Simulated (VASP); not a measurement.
Level of theory: PBEsol GGA, VASP's PBE PAW potentials (set 64) (plane waves; VASP).

The input files of a VASP run:

**KPOINTS**
```
Automatic mesh
0
Gamma
9 9 2
0 0 0
```

INCAR:
```
PSTRESS = 450   # kbar
SYSTEM = WS2
PREC = Accurate
LASPH = T
ENCUT = 500
IBRION = 2   # conjugate gradients
EDIFFG = -0.02   # ionic stop
ISIF = 3
GGA = PS
ALGO = Normal   # blocked Davidson
LMAXMIX = 6   # l cut-off of mixed one-centre charges
SIGMA = 0.05   # width (eV)
NSW = 40
LWAVE = F
EDIFF = 1E-6
NELM = 100   # most electronic steps
LCHARG = F
ISMEAR = 0   # Gaussian
LREAL = F
```

**POSCAR**
```
WS2
1.0
  1.4878408734  -2.5770158642   0.0000000000
  1.4878408734   2.5770158642   0.0000000000
  0.0000000000   0.0000000000  10.8364142461
W S
2 4
Direct
  0.3333330000   0.6666670000   0.2500000000
  0.6666670000   0.3333330000   0.7500000000
  0.3333330000   0.6666670000   0.8966125098
  0.6666670000   0.3333330000   0.3966125098
  0.6666670000   0.3333330000   0.1033874902
  0.3333330000   0.6666670000   0.6033874902
```

POTCAR, in this order: W_sv S (PBE.64 set). Program: vasp_std.

What VASP printed:

OSZICAR:
```
...
   1 F= -.25643298E+02 E0= -.25642983E+02  d E =-.256433E+02
       N       E                     dE             d eps       ncg     rms          rms(c)
DAV:   1    -0.534824314326E+02   -0.44997E+01   -0.29911E+02  1617   0.159E+02    0.636E+01
DAV:   2    -0.451408781140E+02    0.83416E+01   -0.32743E+01  1666   0.479E+01    0.196E+01
DAV:   3    -0.428947593314E+02    0.22461E+01   -0.48882E+00  1573   0.149E+01    0.618E+00
DAV:   4    -0.427917016628E+02    0.10306E+00   -0.52131E-01  1831   0.460E+00    0.521E+00
DAV:   5    -0.427369622212E+02    0.54739E-01   -0.98856E-02  1802   0.233E+00    0.249E+00
DAV:   6    -0.427141974725E+02    0.22765E-01   -0.83114E-02  1641   0.189E+00    0.614E-01
DAV:   7    -0.427141142077E+02    0.83265E-04   -0.81064E-03  1947   0.582E-01    0.177E-01
DAV:   8    -0.427141529213E+02   -0.38714E-04   -0.38447E-04  1780   0.131E-01    0.185E-01
DAV:   9    -0.427141492691E+02    0.36522E-05   -0.48549E-05  1713   0.472E-02    0.424E-02
DAV:  10    -0.427141487774E+02    0.49173E-06   -0.65402E-06  1565   0.154E-02
   2 F= -.23520740E+02 E0= -.23520325E+02  d E =0.212256E+01
       N       E                     dE             d eps       ncg     rms          rms(c)
DAV:   1    -0.556439426772E+02   -0.12930E+02   -0.20871E+02  1638   0.149E+02    0.417E+01
DAV:   2    -0.499464526414E+02    0.56975E+01   -0.35982E+01  1734   0.437E+01    0.163E+01
DAV:   3    -0.485091052852E+02    0.14373E+01   -0.89835E+00  1640   0.145E+01    0.611E+00
DAV:   4    -0.482350253752E+02    0.27408E+00   -0.11168E+00  1645   0.743E+00    0.243E+00
DAV:   5    -0.482165849029E+02    0.18440E-01   -0.15638E-01  1931   0.230E+00    0.267E+00
DAV:   6    -0.482187382804E+02   -0.21534E-02   -0.47321E-02  1840   0.139E+00    0.156E+00
DAV:   7    -0.482097766047E+02    0.89617E-02   -0.28618E-02  1649   0.122E+00    0.379E-01
DAV:   8    -0.482097316776E+02    0.44927E-04   -0.17581E-03  1886   0.283E-01    0.188E-01
DAV:   9    -0.482096935152E+02    0.38162E-04   -0.57850E-04  1848   0.133E-01    0.842E-02
DAV:  10    -0.482096815598E+02    0.11955E-04   -0.97143E-05  1764   0.566E-02    0.340E-02
DAV:  11    -0.482096818652E+02   -0.30544E-06   -0.34721E-06  1460   0.115E-02
   3 F= -.25818831E+02 E0= -.25818555E+02  d E =-.175533E+00
       N       E                     dE             d eps       ncg     rms          rms(c)
DAV:   1    -0.481571984363E+02    0.52483E-01   -0.51604E-02  1666   0.216E+00    0.690E-01
DAV:   2    -0.481557083862E+02    0.14901E-02   -0.71361E-03  1737   0.632E-01    0.229E-01
DAV:   3    -0.481553500931E+02    0.35829E-03   -0.13894E-03  1725   0.190E-01    0.722E-02
DAV:   4    -0.481553011144E+02    0.48979E-04   -0.21293E-04  1748   0.100E-01    0.486E-02
DAV:   5    -0.481553003482E+02    0.76625E-06   -0.31169E-05  1897   0.355E-02    0.420E-02
DAV:   6    -0.481553016367E+02   -0.12885E-05   -0.15067E-05  1584   0.218E-02    0.151E-02
DAV:   7    -0.481553008659E+02    0.77080E-06   -0.33352E-06  1258   0.147E-02
   4 F= -.25819568E+02 E0= -.25819279E+02  d E =-.176269E+00
       N       E                     dE             d eps       ncg     rms          rms(c)
DAV:   1    -0.479288740661E+02    0.22643E+00   -0.88032E+00  1600   0.195E+01    0.276E+00
DAV:   2    -0.478629471154E+02    0.65927E-01   -0.52236E-01  1691   0.499E+00    0.151E+00
DAV:   3    -0.478433864885E+02    0.19561E-01   -0.33746E-02  1740   0.112E+00    0.991E-01
DAV:   4    -0.478383813333E+02    0.50052E-02   -0.75183E-03  1671   0.565E-01    0.802E-01
DAV:   5    -0.478366831915E+02    0.16981E-02   -0.53867E-03  1757   0.432E-01    0.870E-02
DAV:   6    -0.478366265619E+02    0.56630E-04   -0.45006E-04  1728   0.146E-01    0.500E-02
DAV:   7    -0.478366276763E+02   -0.11144E-05   -0.29721E-05  1764   0.355E-02    0.275E-02
DAV:   8    -0.478366281875E+02   -0.51123E-06   -0.43855E-06  1557   0.126E-02
   5 F= -.25887034E+02 E0= -.25886622E+02  d E =-.674667E-01
       N       E                     dE             d eps       ncg     rms          rms(c)
DAV:   1    -0.478432468858E+02   -0.66192E-02   -0.25496E-03  1607   0.332E-01    0.458E-02
DAV:   2    -0.478432303923E+02    0.16494E-04   -0.15433E-04  1685   0.854E-02    0.291E-02
DAV:   3    -0.478432254940E+02    0.48982E-05   -0.80759E-06  1593   0.172E-02    0.193E-02
DAV:   4    -0.478432233988E+02    0.20953E-05   -0.28362E-06  1177   0.116E-02    0.149E-02
DAV:   5    -0.478432223096E+02    0.10892E-05   -0.18412E-06   878   0.874E-03    0.214E-03
DAV:   6    -0.478432221881E+02    0.12153E-06   -0.26624E-07   828   0.399E-03
   6 F= -.25887056E+02 E0= -.25886642E+02  d E =-.674886E-01
       N       E                     dE             d eps       ncg     rms          rms(c)
DAV:   1    -0.478255868257E+02    0.17635E-01   -0.17155E+00  1567   0.910E+00    0.130E+00
DAV:   2    -0.477998728877E+02    0.25714E-01   -0.24645E-01  1788   0.308E+00    0.107E+00
DAV:   3    -0.477950756683E+02    0.47972E-02   -0.12891E-02  1756   0.711E-01    0.404E-01
DAV:   4    -0.477924427243E+02    0.26329E-02   -0.78197E-03  1771   0.473E-01    0.145E-01
DAV:   5    -0.477922405966E+02    0.20213E-03   -0.69947E-04  1847   0.175E-01    0.922E-02
DAV:   6    -0.477922273485E+02    0.13248E-04   -0.12981E-04  1727   0.681E-02    0.297E-02
DAV:   7    -0.477922302469E+02   -0.28985E-05   -0.15294E-05  1800   0.203E-02    0.203E-02
DAV:   8    -0.477922284221E+02    0.18248E-05   -0.12793E-05  1625   0.221E-02    0.216E-03
DAV:   9    -0.477922283734E+02    0.48745E-07   -0.82036E-07   919   0.567E-03
   7 F= -.25894442E+02 E0= -.25894041E+02  d E =-.738618E-02
       N       E                     dE             d eps       ncg     rms          rms(c)
DAV:   1    -0.478001132712E+02   -0.78848E-02   -0.25679E-02  1560   0.112E+00    0.162E-01
DAV:   2    -0.477997263323E+02    0.38694E-03   -0.37343E-03  1789   0.381E-01    0.132E-01
DAV:   3    -0.477996541032E+02    0.72229E-04   -0.20049E-04  1733   0.877E-02    0.518E-02
DAV:   4    -0.477996145590E+02    0.39544E-04   -0.13306E-04  1770   0.616E-02    0.187E-02
DAV:   5    -0.477996116918E+02    0.28673E-05   -0.10658E-05  1807   0.216E-02    0.124E-02
DAV:   6    -0.477996110455E+02    0.64622E-06   -0.22983E-06  1167   0.936E-03
   8 F= -.25894593E+02 E0= -.25894191E+02  d E =-.753665E-02
       N       E                     dE             d eps       ncg     rms          rms(c)
DAV:   1    -0.478597019174E+02   -0.60090E-01   -0.60856E-02  1623   0.232E+00    0.732E-01
DAV:   2    -0.478580708820E+02    0.16310E-02   -0.69045E-03  1701   0.641E-01    0.231E-01
DAV:   3    -0.478576486647E+02    0.42222E-03   -0.16008E-03  1754   0.210E-01    0.783E-02
DAV:   4    -0.478575907337E+02    0.57931E-04   -0.24751E-04  1757   0.106E-01    0.529E-02
DAV:   5    -0.478575834630E+02    0.72707E-05   -0.37206E-05  1933   0.387E-02    0.482E-02
DAV:   6    -0.478575753930E+02    0.80700E-05   -0.18093E-05  1542   0.234E-02    0.156E-02
DAV:   7    -0.478575747027E+02    0.69035E-06   -0.45481E-06  1370   0.170E-02
   9 F= -.25894320E+02 E0= -.25893919E+02  d E =0.272748E-03
       N       E                     dE             d eps       ncg     rms          rms(c)
DAV:   1    -0.478174490832E+02    0.40126E-01   -0.30868E-02  1616   0.165E+00    0.527E-01
DAV:   2    -0.478166097032E+02    0.83938E-03   -0.35435E-03  1701   0.460E-01    0.166E-01
DAV:   3    -0.478163955096E+02    0.21419E-03   -0.81125E-04  1740   0.150E-01    0.559E-02
DAV:   4    -0.478163690915E+02    0.26418E-04   -0.12504E-04  1757   0.754E-02    0.379E-02
DAV:   5    -0.478163690026E+02    0.88806E-07   -0.18823E-05  1940   0.276E-02    0.344E-02
DAV:   6    -0.478163706429E+02   -0.16402E-05   -0.92549E-06  1520   0.167E-02    0.110E-02
DAV:   7    -0.478163701957E+02    0.44716E-06   -0.21031E-06   952   0.120E-02
  10 F= -.25894644E+02 E0= -.25894243E+02  d E =-.515150E-04
```

### OUTCAR
```
------------------------ aborting loop because EDIFF is reached ----------------------------------------
  FORCE on cell =-STRESS in cart. coord.  units (eV):
  Direction    XX          YY          ZZ          XY          YZ          ZX
  --------------------------------------------------------------------------------------
  Total       21.9380281     21.9380241     21.8854990      0.0000000      0.0000000      0.0000000
  in kB      450.3346454    450.3345621    449.2563487      0.0000000      0.0000000      0.0000000
  external PRESSURE =      -0.0248146 kB  Pullay stress =     450.0000000 kB
  volume of cell :       78.05
      direct lattice vectors                 reciprocal lattice vectors
     1.458208491 -2.525690961  0.000000000     0.342886496 -0.197965629  0.000000000
     1.458208491  2.525690961 -0.000000000     0.342886496  0.197965629  0.000000000
    -0.000000000  0.000000000 10.596025220    -0.000000000  0.000000000  0.094375011
 POSITION                                       TOTAL-FORCE (eV/Angst)
 -----------------------------------------------------------------------------------
      1.45821      0.84190      2.64901        -0.000000      0.000000     -0.000000
      1.45821     -0.84190      7.94702        -0.000000     -0.000000     -0.000000
      1.45821      0.84190      9.54219         0.000000     -0.000000     -0.014418
      1.45821     -0.84190      4.24418         0.000000      0.000000     -0.014418
      1.45821     -0.84190      1.05383        -0.000000      0.000000      0.014418
      1.45821      0.84190      6.35185         0.000000     -0.000000      0.014418
 -----------------------------------------------------------------------------------
    total drift:                                0.000000      0.000994     -0.000035
  FREE ENERGIE OF THE ION-ELECTRON SYSTEM (eV)
  ---------------------------------------------------
  free  energy   TOTEN  =       -47.8163701957 eV

  energy  without entropy=      -47.8155671624  energy(sigma->0) =      -47.81596868
  enthalpy is  TOTEN    =       -25.8946442969 eV   P V=       21.9217258988

 reached required accuracy - stopping structural energy minimisation
```
(Selected blocks of OUTCAR.)

File CONTCAR:
```
WS2
   1.00000000000000
     1.4582084911916626   -2.5256909611625891    0.0000000000000000
     1.4582084911916626    2.5256909611625891   -0.0000000000000000
    -0.0000000000000000    0.0000000000000000   10.5960252203823622
  W               S
     2     4
Direct
     0.3333330000000032    0.6666669999999968    0.2500000000000000
     0.6666669999999968    0.3333330000000032    0.7500000000000000
     0.3333330000000032    0.6666669999999968    0.9005445113362145
     0.6666669999999968    0.3333330000000032    0.4005445113362146
     0.6666669999999968    0.3333330000000032    0.0994554886637855
     0.3333330000000032    0.6666669999999968    0.5994554886637855
```

File OUTCAR:
```
 val. band max:       12.1217345357   @ k =   0.0000   0.0000   0.0000

 cond. band min:      12.3815045717   @ k =   0.2222   0.1111   0.0000


 Fermi energy:        12.3326082531

 k-point     1 :       0.0000    0.0000    0.0000
  band No.  band energies     occupation
      1     -62.3073      2.00000
      2     -62.3073      2.00000
      3     -26.8484      2.00000
      4     -26.8469      2.00000
      5     -26.3060      2.00000
      6     -26.3060      2.00000
      7     -26.3060      2.00000
      8     -26.3060      2.00000
      9      -5.8732      2.00000
     10      -4.6392      2.00000
     11      -4.3039      2.00000
     12      -2.0249      2.00000
     13       1.9447      2.00000
     14       5.1186      2.00000
     15       6.2250      2.00000
     16       8.4444      2.00000
     17       8.4444      2.00000
     18       8.5288      2.00000
     19       8.5288      2.00000
     20       9.4584      2.00000
     21       9.8280      2.00000
     22       9.8281      2.00000
     23      10.2482      2.00000
     24      10.2482      2.00000
     25      12.1217      2.00000
     26      12.6515      0.00000
     27      14.0133      0.00000
     28      14.0133      0.00000
     29      14.6469      0.00000
     30      14.6540      0.00000
     31      14.6829      0.00000

 k-point     2 :       0.1111   -0.0000    0.0000
  band No.  band energies     occupation
      1     -62.3005      2.00000
      2     -62.3005      2.00000
      3     -26.8290      2.00000
      4     -26.8275      2.00000
      5     -26.4077      2.00000
      6     -26.4077      2.00000
      7     -26.3287      2.00000
      8     -26.3287      2.00000
      9      -5.5975      2.00000
     10      -4.4659      2.00000
     11      -4.0146      2.00000
     12      -1.9618      2.00000
     13       2.2847      2.00000
     14       5.4594      2.00000
     15       5.9339      2.00000
     16       7.7222      2.00000
     17       7.9170      2.00000
...
```

Energy and stress use the plane-wave basis of the starting cell. Without a dispersion term in the relaxation, distances and binding between the weakly bound layers, chains or molecules are unreliable, and so is what depends on them. Unless said otherwise, spin-orbit coupling is left out, though it shifts the bands of the heavy elements here.

The compound is WS2 in the 2H layered structure. This run relaxes it under an external pressure of 45 GPa. At that pressure it comes out metallic at this level: the 52 electrons would fill 26 bands, but only 25 are filled at Γ and 27 at K (1/3, 1/3, 0). The band edges that VASP prints are just the highest filled and lowest empty levels on the mesh, not the edges of a band gap. Symmetry was kept, so distortions that lower it aren't found.
